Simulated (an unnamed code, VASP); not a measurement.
**CaLa2Al4Si4O18 (lanthanum aluminosilicate glass) in two plane-wave programs**

Wanted: the spread between two codes on one cell, functional and k mesh. Of the first pair: The structure shown is the start of the unnamed-code relaxation below; VASP solves that cell, so the two are compared at the walk's first step.

Calculated with the unnamed code; plane waves, with VASP 6.6.1 beside it; PBE.

## (1) The structure

The cell holds 29 atoms: 4 Si, 2 La, 4 Al, 1 Ca and 18 O. Its edges and angles: a = 7.221 Å, b = 7.221 Å, c = 7.221 Å, α = 90.0°, β = 90.0°, γ = 90.0°. As first built, before any earlier steps moved the atoms or strained the cell (in the runner's words): kind lanthanum aluminosilicate glass; units_of_the_quenched_model {'SiO2': 4, 'Al2O3': 2, 'CaO': 4}; melt_K 3000; rate_K_ps 100; atoms 29; after_quench three divalent ions replaced by two La; volume times 1.03.

## (2) the unnamed code: relaxation, PBE

The unnamed code runs on its default PAW (the set named soft_2) files.

The two programs are compared at the cell with which this relaxation starts, whose forces are those of its first step.

Input file input.yaml:

```yaml
crystal:
  lattice:
    - [7.2207459302, 0.0, 0.0]
    - [0.0, 7.2207459302, 0.0]
    - [0.0, 0.0, 7.2207459302]
  atoms:
    - { symbol: Si, position: [0.452813, 0.440299, 0.772012] }
    - { symbol: Si, position: [0.697956, 0.808713, 0.108845] }
    - { symbol: Si, position: [0.20947, 0.276317, 0.09299] }
    - { symbol: Si, position: [0.161765, 0.743177, 0.716145] }
    - { symbol: La, position: [0.18831, 0.796307, 0.167127] }
    - { symbol: La, position: [0.225561, 0.11677, 0.538842] }
    - { symbol: Al, position: [0.709722, 0.150531, 0.384483] }
    - { symbol: Al, position: [0.468669, 0.522287, 0.345015] }
    - { symbol: Al, position: [0.874474, 0.493464, 0.944691] }
    - { symbol: Al, position: [0.581115, 0.811642, 0.6694] }
    - { symbol: Ca, position: [0.828369, 0.123105, 0.813664] }
    - { symbol: O, position: [0.252348, 0.102464, 0.211807] }
    - { symbol: O, position: [0.509577, 0.719485, 0.176267] }
    - { symbol: O, position: [0.336962, 0.305521, 0.906313] }
    - { symbol: O, position: [0.022551, 0.583663, 0.773588] }
    - { symbol: O, position: [0.381099, 0.404039, 0.566777] }
    - { symbol: O, position: [0.689748, 0.841427, 0.882427] }
    - { symbol: O, position: [0.90922, 0.211499, 0.513489] }
    - { symbol: O, position: [0.115759, 0.931153, 0.817427] }
    - { symbol: O, position: [0.755028, 0.991274, 0.210726] }
    - { symbol: O, position: [0.376174, 0.672635, 0.77943] }
    - { symbol: O, position: [0.571634, 0.031541, 0.57232] }
    - { symbol: O, position: [0.872454, 0.660315, 0.123441] }
    - { symbol: O, position: [0.623415, 0.348041, 0.282253] }
    - { symbol: O, position: [0.170582, 0.772672, 0.499177] }
    - { symbol: O, position: [0.664543, 0.432111, 0.836489] }
    - { symbol: O, position: [0.992855, 0.300531, 0.028981] }
    - { symbol: O, position: [0.245075, 0.464964, 0.216246] }
    - { symbol: O, position: [0.642778, 0.657242, 0.507216] }
  symmetry: { detect: false }
kpoints:
  mp_grid: { grid: [2, 2, 2] }
scf:
  occupations: { method: fermi_dirac, width: 0.05 }
hamiltonian:
  xc: pbe
output:
  forces: true
  stress: true
relax:
  f_tol: 0.04
  max_steps: 160
  escape_saddle: false
  cell: { stress_tol: 0.4, fix: [] }
```

Run with:

```sh
> dft run input.yaml --threads 4 --pin off --max-ram 10240MiB --backend cpu --events-out ev --progress --plain --runs-dir out
```

Numbers of over 12 decimals in the logs are rounded to 6 here.

Log:

```text
Engine: dft, x86_64-unknown-linux-gnu
Pseudopotentials: kind: paw
Pseudopotential: Si, paw, valence charge 4, recommended cutoff 420 eV (normal), Si.paw
Pseudopotential: La, paw, valence charge 11, recommended cutoff 420 eV (normal), La.paw
Pseudopotential: Al, paw, valence charge 3, recommended cutoff 420 eV (normal), Al.paw
Pseudopotential: Ca, paw, valence charge 10, recommended cutoff 420 eV (normal), Ca.paw
Pseudopotential: O, paw, valence charge 6, recommended cutoff 420 eV (normal), O.paw
Functional definition: PBE
  parameter kappa = 0.804
  parameter beta = 0.066725
  exchange = pbe_x(kappa = kappa, mu = beta*pi^2/3)
  correlation = pbe_c(beta = beta)
Crystal: 29 atoms, lattice volume = 376.484 Å³
Basis set: ecut = 420 eV, 7249 PW (Γ), exchange–correlation on 100×100×100 points (8 copies of the dense FFT grid, shifted against one another)
Bands: 113, of which v1, the nominal top of the filled ones, is band 84 counted from 1 (83 counted from 0)
Symmetry: 1 space group operations
k-points: 8
Non-local potential: Si, projectors of the file, l = 0: 2, l = 1: 2, l = 2: 2
Non-local potential: La, projectors of the file, l = 0: 3, l = 1: 2, l = 2: 2, l = 3: 3
Non-local potential: Al, projectors of the file, l = 0: 2, l = 1: 2, l = 2: 1
Non-local potential: Ca, projectors of the file, l = 0: 3, l = 1: 2, l = 2: 2
Non-local potential: O, projectors of the file, l = 0: 2, l = 1: 2, l = 2: 1
PAW form: soft (Blöchl's): semilocal exchange-correlation on the pseudo side does not see the compensation charge
PAW one-centre angular grid: Si, 110 points (default); XC on 64 Gauss nodes
PAW one-centre angular grid: La, 590 points (default); XC on 64 Gauss nodes
PAW one-centre angular grid: Al, 110 points (default); XC on 64 Gauss nodes
PAW one-centre angular grid: Ca, 110 points (default); XC on 64 Gauss nodes
PAW one-centre angular grid: O, 110 points (default); XC on 64 Gauss nodes
Initial density: superposition of atomic densities (neutral atoms: chi_scale 0, normalization atom), corrected by the library's trained network
Initial wavefunctions: pseudopotential atomic-orbital guess
Functional: x = pbe(κ = 0.804, μ = 0.219515), c = pbe(β = 0.066725)
SCF iter   1: F=—  HF=-29261.582773 eV  |F-HF|=—  |Δ(HF+E_count)|=         —  Δρ=3.29e-3  dr2=7.46e-2  ethr=1.77e-3  ⟨swp⟩=9.4  Hψ=4522  notcnv=0  defer=14
preconditioner: auto → Resta (q_TF=auto, 2.385 Å⁻¹)  ε∞=4.5  [insulator: Δε(μ)=2.847 eV  Ē_g=13.060 eV  σ=0.050 eV  W_gap=1.00  n_scr=80 (ndim 8)  ℏωp=24.4 eV  f_vac=0.064  D(μ)=0.00/eV (n_scr^D=0)  ε∞_Penn≈4.5]
SCF iter   2: F=—  HF=-29261.570164 eV  |F-HF|=—  |Δ(HF+E_count)|=   1.26e-2  Δρ=1.86e-3  dr2=1.88e-2  ethr=4.44e-5  ⟨swp⟩=2.0  Hψ=1744  notcnv=0  defer=168
SCF iter   3: F=—  HF=-29261.567658 eV  |F-HF|=—  |Δ(HF+E_count)|=   2.51e-3  Δρ=8.40e-4  dr2=6.41e-3  ethr=1.12e-5  ⟨swp⟩=2.0  Hψ=1290  notcnv=0  defer=168
SCF iter   4: F=—  HF=-29261.566316 eV  |F-HF|=—  |Δ(HF+E_count)|=   1.34e-3  Δρ=3.42e-4  dr2=6.04e-4  ethr=3.81e-6  ⟨swp⟩=2.1  Hψ=1220  notcnv=0  defer=168
SCF iter   5: F=—  HF=-29261.566259 eV  |F-HF|=—  |Δ(HF+E_count)|=   5.67e-5  Δρ=2.23e-4  dr2=1.82e-4  ethr=3.59e-7  ⟨swp⟩=2.0  Hψ=1353  notcnv=0  defer=168
SCF iter   6: F=—  HF=-29261.566256 eV  |F-HF|=—  |Δ(HF+E_count)|=   3.24e-6  Δρ=7.58e-5  dr2=2.12e-5  ethr=1.09e-7  ⟨swp⟩=2.0  Hψ=1255  notcnv=0  defer=168
SCF iter   7: F=—  HF=-29261.565303 eV  |F-HF|=—  |Δ(HF+E_count)|=   9.52e-4  Δρ=3.09e-5  dr2=4.03e-6  ethr=1.26e-8  ⟨swp⟩=2.0  Hψ=1462  notcnv=0  defer=175
SCF iter   8: F=—  HF=-29261.565305 eV  |F-HF|=—  |Δ(HF+E_count)|=   2.09e-6  Δρ=1.89e-5  dr2=1.23e-6  ethr=2.40e-9  ⟨swp⟩=2.0  Hψ=1355  notcnv=0  defer=175
SCF iter   9: F=—  HF=-29261.565306 eV  |F-HF|=—  |Δ(HF+E_count)|=   1.92e-7  Δρ=4.78e-6  dr2=1.03e-7  ethr=7.30e-10  ⟨swp⟩=2.0  Hψ=1267  notcnv=0  defer=175
SCF iter  10: F=-29261.565306 eV  HF=-29261.565306 eV  |F-HF|=2.26e-8  |Δ(HF+E_count)|=   1.20e-7  Δρ=3.95e-6  dr2=5.01e-8  ethr=5.95e-11  ⟨swp⟩=5.0  Hψ=2938  notcnv=0
SCF 1 converged in 10 iterations: F = -29261.565306 eV  dr2 = 5.01e-8
  greatest PAW one-centre occupation: 0.995 electrons in one spin orbital (limit 2), on the Ca atom at site 10 (counted from 0), in its partial waves of l = 0
relax step   1: F+E_penalty+E_count = -29261.56530568 eV  Δ(F+E_penalty+E_count) = +0.000e0 eV  max|allowed force component| = 4.217e0 eV/Å  Δτ_max = 0.0000 Å  P = +6.006 GPa  Ω = 376.484 Å³  (10 SCF iters, dr2 threshold 1.00e-7 eV, accepted)
[...]
relax step  33: F+E_penalty+E_count = -29264.96891535 eV  Δ(F+E_penalty+E_count) = +1.097e-5 eV  max|allowed force component| = 1.464e-2 eV/Å  Δτ_max = 0.0051 Å  P = -0.005 GPa  Ω = 383.577 Å³  energy of the carried Pulay correction = -3.179e-3 eV  (6 SCF iters, dr2 threshold 1.17e-7 eV, accepted)
[...]
relax step  34: F+E_penalty+E_count = -29264.97210716 eV  Δ(F+E_penalty+E_count) = -3.192e-3 eV  max|allowed force component| = 1.462e-2 eV/Å  Δτ_max = 0.0000 Å  P = -0.001 GPa  Ω = 383.577 Å³  stress off target by 2.82e-2 GPa  SCF on the basis re-selected at this cell (its energy is not comparable with the rows above)  (4 SCF iters)
basis re-selected at this cell: Δ(F+E_penalty+E_count) = -3.192e-3 eV, ΔP = +0.004 GPa vs the last step (what re-selecting the basis moved, of the pressure what is left beyond the Pulay correction that the steps carried, after the strain that the cell walked since its last selection, with what the two solves' SCF thresholds leave and, on support functions, any second-order correction that the steps lacked; it is no m [...]
SCF converged after 4 iterations
Free energy (F): -29264.972107 eV
Harris-Foulkes:  -29264.972107 eV  (|F-HF|=3.49e-10)
Internal energy: -29264.972107 eV  (E = F + TS)
E sigma→0 (E₀):  -29264.972107 eV
Fermi energy:    7.442513 eV
--- Per-component energies (eV) ---
  E_band       = -529.698306
  E_kinetic    = 4138.472650
  E_local      = -9520.187930  (includes V_loc(G=0)·N_el)
  E_nonlocal   = 1252.931098
  E_hartree    = 3479.226287
  E_xc         = -2141.440417
  E_vxc        = -2487.096256  (∫ρ·V_xc dr)
  E_paw        = -18468.199622  (= ΣΔE_a)
  E_vpaw       = -872.316335  (= ΣTr[D̂ρ^β])
  E_aug_tail   = 0.045058  (compensation charges beyond the density's cutoff)
  E_ewald      = -8005.819231
  E_smearing   = -0.000000  (= −TS)
  E_closure    = -0.000000  (closes the sum)
  Σ components = -29264.972107   (vs F -29264.972107, Δ=0.00e0)
--- Forces (eV/Å), atoms counted from 1 ---
  atom   1  Si    -0.00485362     0.01351049    -0.01246106
  atom   2  Si     0.00605073     0.01462008     0.00307952
  atom   3  Si    -0.00544331    -0.00376968     0.00310868
  atom   4  Si    -0.00184679     0.00630484    -0.00314422
  atom   5  La    -0.00186290    -0.00095714    -0.00540429
  atom   6  La    -0.00346263    -0.00237552    -0.00236258
  atom   7  Al     0.00423191    -0.00257709    -0.00823667
  atom   8  Al    -0.00220407    -0.00264093    -0.01135314
  atom   9  Al     0.00574474     0.00050114    -0.00107778
  atom  10  Al     0.00115461     0.00233214    -0.00285003
  atom  11  Ca     0.00060337    -0.00257002    -0.00099720
  atom  12  O      0.00236729     0.00328460     0.00338843
  atom  13  O     -0.00364531    -0.00079430     0.00423963
  atom  14  O      0.00835417    -0.00099855    -0.00021772
  atom  15  O     -0.00108780    -0.00114740    -0.00113186
  atom  16  O      0.00006151    -0.00108932     0.00398671
  atom  17  O     -0.00397271    -0.00189305    -0.00036651
  atom  18  O     -0.00247325     0.00290957     0.00327580
  atom  19  O      0.00114970    -0.00440882     0.00433355
  atom  20  O     -0.00240443    -0.00326791     0.00072176
  atom  21  O      0.00082145    -0.00670240     0.00349343
  atom  22  O      0.00123444     0.00455673     0.00285166
  atom  23  O      0.00128880    -0.00306826    -0.00185644
  atom  24  O     -0.00149096     0.00097704     0.00389149
  atom  25  O      0.00225954     0.00119674    -0.00010290
  atom  26  O     -0.00295408    -0.01066747     0.00486633
  atom  27  O      0.00117521     0.00275689     0.00306678
  atom  28  O      0.00214126     0.00008607    -0.00285176
  atom  29  O     -0.00092906    -0.00411313     0.01011340
  max |Σ_I F_I| component: 7.84e-6 eV/Å
--- Stress (GPa, compression-positive) ---
       -0.008804       0.008190       0.000515
        0.008187       0.025106       0.007755
        0.000491       0.007769      -0.018335
  P = ⅓ Tr σ = -0.0007 GPa (-0.007 kbar)
--- Relaxed structure (32 steps of the walk, 26 accepted, 2 SCFs on fresh bases) ---
  F+E_penalty+E_count = -29264.97210716 eV   max|allowed force component| = 1.462e-2 eV/Å   (the final SCF, on the basis selected at the relaxed cell)
  cell:  # Å, volume = 383.5774 Å³
    - [7.242082, 0.135935, -0.00521963]
    - [0.135935, 7.639165, -0.034669]
    - [-0.00521963, -0.034669, 6.935836]
  atoms:
    - { symbol: Si, position: [0.478515, 0.468022, 0.734958] }
    - { symbol: Si, position: [0.718830, 0.794648, 0.113382] }
    - { symbol: Si, position: [0.229560, 0.306549, 0.073986] }
    - { symbol: Si, position: [0.149398, 0.749702, 0.692620] }
    - { symbol: La, position: [0.218656, 0.811910, 0.150344] }
    - { symbol: La, position: [0.175311, 0.152544, 0.579378] }
    - { symbol: Al, position: [0.696577, 0.122144, 0.419902] }
    - { symbol: Al, position: [0.510073, 0.485425, 0.334350] }
    - { symbol: Al, position: [0.897146, 0.510620, 0.895660] }
    - { symbol: Al, position: [0.555990, 0.811734, 0.671765] }
    - { symbol: Ca, position: [0.742880, 0.160576, 0.950895] }
    - { symbol: O, position: [0.239114, 0.127793, 0.202586] }
    - { symbol: O, position: [0.544457, 0.694155, 0.200192] }
    - { symbol: O, position: [0.364722, 0.306398, 0.877707] }
    - { symbol: O, position: [0.00874992, 0.593415, 0.697223] }
    - { symbol: O, position: [0.394758, 0.376103, 0.539700] }
    - { symbol: O, position: [0.654970, 0.868840, 0.897166] }
    - { symbol: O, position: [0.866420, 0.164121, 0.593947] }
    - { symbol: O, position: [0.120846, 0.918307, 0.837238] }
    - { symbol: O, position: [0.781926, 0.968535, 0.230347] }
    - { symbol: O, position: [0.355616, 0.667424, 0.791548] }
    - { symbol: O, position: [0.522064, 0.0049958, 0.547087] }
    - { symbol: O, position: [0.905488, 0.668279, 0.085823] }
    - { symbol: O, position: [0.645433, 0.298627, 0.260690] }
    - { symbol: O, position: [0.184365, 0.827033, 0.480891] }
    - { symbol: O, position: [0.670163, 0.444294, 0.863128] }
    - { symbol: O, position: [1.018608, 0.320934, -0.022730] }
    - { symbol: O, position: [0.279757, 0.482158, 0.198905] }
    - { symbol: O, position: [0.599633, 0.607903, 0.558899] }
```

Wall time 4.1 min (4 threads of Intel Xeon at 2.30GHz, shared host); peak memory 1.4 GiB.

(Part 1 of 3 ends here.)

[Lines on the potential files, build, host, timing and source positions are cut from VASP's logs without a mark.]

[Logs are printed without paths, hosts, clocks, repeated set-up lines and the standing remarks that a program may print on its own settings, such as how far it seeks lower states.]

[Hosts, paths, dates, database ids (printed as entryN), source tags and the programs' standing remarks are cut or masked in the printed files.]

[VASP runs that did not converge can be left out without a line of their own.]
